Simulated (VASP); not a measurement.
Here is the system:

```xyz
3
Lattice="1.5277 0.8820 6.3503 -1.5277 0.8820 6.3503 0.0000 -1.7640 6.3503" Properties=species:S:1:pos:R:3 pbc="T T T"
Re     0.0000     0.0000     0.0021
S      0.0000     0.0000    14.3275
S      0.0000     0.0000    11.0711
```

Method: PBEsol GGA, VASP's PBE PAW potentials (set 64) (plane waves; VASP). Settings: 400 eV cut-off, 13×13×13 Γ-centred mesh, tetrahedra with Blöchl corrections, potentials Re S.

The cores are frozen, which limits the accuracy of field gradients. Without a dispersion term in the relaxation, distances and binding between the weakly bound layers, chains or molecules are unreliable, and so is what depends on them.

Question: Give the principal components of the electric field gradient (V/Å²) and the asymmetry η at each nucleus.

Answer: 
| atom | Vxx | Vyy | Vzz | η |
|---|---|---|---|---|
| Re1 | 77.2 | 77.2 | -154.5 | 0.00 |
| S2 | 17.2 | 17.2 | -34.4 | 0.00 |
| S3 | 15.6 | 15.6 | -31.2 | 0.00 |

The structure was generated: ReS2 was put into the 3R-MoS2 type (R3m), which need not be its known phase. It was relaxed first, which changed the volume by -5 %.
